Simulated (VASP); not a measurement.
VASP runs on Li (bcc) share one base input (PBE GGA, plane waves, VASP's PBE PAW potentials (set 64)) and change the settings named in each case.

INCAR:
```
SYSTEM = Li
PREC = Accurate; ENCUT = 520; LREAL = .False.
LASPH = .True.
EDIFF = 1E-6; NELM = 100; ALGO = Normal
ISMEAR = 1; SIGMA = 0.1
GGA = PE
ISIF = 2
LWAVE = .False.; LCHARG = .False.
```

### KPOINTS
```
kpoints
0
Gamma
  13 13 13
0 0 0
```

**POSCAR**
```
Li
1.0
 -1.7799000000   1.7799000000   1.7799000000
  1.7799000000  -1.7799000000   1.7799000000
  1.7799000000   1.7799000000  -1.7799000000
Li
1
Cart
  0.0000000000   0.0000000000   0.0000000000
```

POTCAR, in this order: Li_sv (PBE.64 set). Program: vasp_std.

| change | E(σ→0) (eV/atom) |
|---|---|
| base run | -1.8962 |
| ISMEAR = 0, NELECT = 2.5, SIGMA = 0.05 | ___ |
| ISMEAR = 0, NELECT = 2.9, SIGMA = 0.05 | -1.9320 |
| ISMEAR = 0, NELECT = 2.98, SIGMA = 0.05 | -1.9040 |
| ISMEAR = 0, NELECT = 3.02, SIGMA = 0.05 | -1.8881 |
| ISMEAR = 0, NELECT = 3.1, SIGMA = 0.05 | -1.8547 |
| ISMEAR = 0, NELECT = 3.5, SIGMA = 0.05 | ___ |

Problem. Complete the blanks.

Solution. 
- ISMEAR = 0, NELECT = 3.5, SIGMA = 0.05, E(σ→0) (eV/atom): -1.6913
- ISMEAR = 0, NELECT = 2.5, SIGMA = 0.05, E(σ→0) (eV/atom): -2.0294

Charged cells carry a uniform compensating background. Their total energies depend on the arbitrary zero of the potential, so the lower energies with fewer electrons don't mean that losing electrons stabilises Li.

Left out are runs that ran out of time, are held back, or changed the cell or the kind of run, fixed moments of cells without a moment, rows past the twelfth, gaps on odd meshes, pressures of charged cells and columns that move by less than the noise.

The compound is Li in the bcc structure. The cell was not relaxed at this level.
